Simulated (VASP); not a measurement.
Here is the system:

```yaml
crystal:
  lattice:
    - [4.53814, 0.00000, 0.00000]
    - [0.00000, 4.53814, 0.00000]
    - [0.00000, 0.00000, 4.53814]
  atoms:
    - { symbol: Rb, position: [0.00000, 0.00000, 0.00000] }
```

Level of theory: PBEsol GGA, VASP's PBE PAW potentials (set 64) (plane waves; VASP). Settings: 400 eV cut-off, 9×9×9 Γ-centred mesh, tetrahedra with Blöchl corrections, potentials Rb_sv.

Task: Tabulate the total density of states (states/eV per cell) against energy (eV; zero at the valence-band maximum or, without a gap, the Fermi level).

Result: 
(E (eV), DOS (states/eV)): (-9.89, 0.00); (-9.68, 0.00); (-9.57, 0.00); (-9.35, 0.00); (-9.24, 0.00); (-9.02, 0.00); (-8.91, 0.00); (-8.69, 0.00); (-8.58, 0.00); (-8.36, 0.00); (-8.25, 0.00); (-8.04, 0.00); (-7.82, 0.00); (-7.71, 0.00); (-7.49, 0.00); (-7.38, 0.00); (-7.16, 0.00); (-7.05, 0.00); (-6.83, 0.00); (-6.72, 0.00); (-6.50, 0.00); (-6.39, 0.00); (-6.17, 0.00); (-5.96, 0.00); (-5.85, 0.00); (-5.63, 0.00); (-5.52, 0.00); (-5.30, 0.00); (-5.19, 0.00); (-4.97, 0.00); (-4.86, 0.00); (-4.64, 0.00); (-4.53, 0.00); (-4.31, 0.00); (-4.09, 0.00); (-3.98, 0.00); (-3.77, 0.00); (-3.66, 0.00); (-3.44, 0.00); (-3.33, 0.00); (-3.11, 0.00); (-3.00, 0.00); (-2.78, 0.00); (-2.67, 0.00); (-2.45, 0.00); (-2.34, 0.00); (-2.12, 0.00); (-1.91, 0.02); (-1.80, 0.13); (-1.58, 0.25); (-1.47, 0.32); (-1.25, 0.39); (-1.14, 0.44); (-0.92, 0.53); (-0.81, 0.57); (-0.59, 0.64); (-0.48, 0.69); (-0.26, 0.96); (-0.04, 0.94); (0.07, 0.95); (0.28, 0.92); (0.39, 0.90); (0.61, 1.33); (0.72, 1.49); (0.94, 1.27); (1.05, 1.28); (1.27, 1.51); (1.38, 1.59); (1.60, 1.78); (1.82, 1.70); (1.93, 2.07); (2.15, 2.17); (2.25, 2.88); (2.47, 3.37)
The run held only 8 bands, 4 of them semicore, so the table stops where higher bands would be missing, and its last values above 2 eV may already be too low.
Within 2 eV below the Fermi level the largest weight inside VASP's projection spheres is Rb s, then Rb p.

The structure was generated: Rb was put into the simple-cubic type (Pm-3m), which need not be its known phase. It was relaxed first.
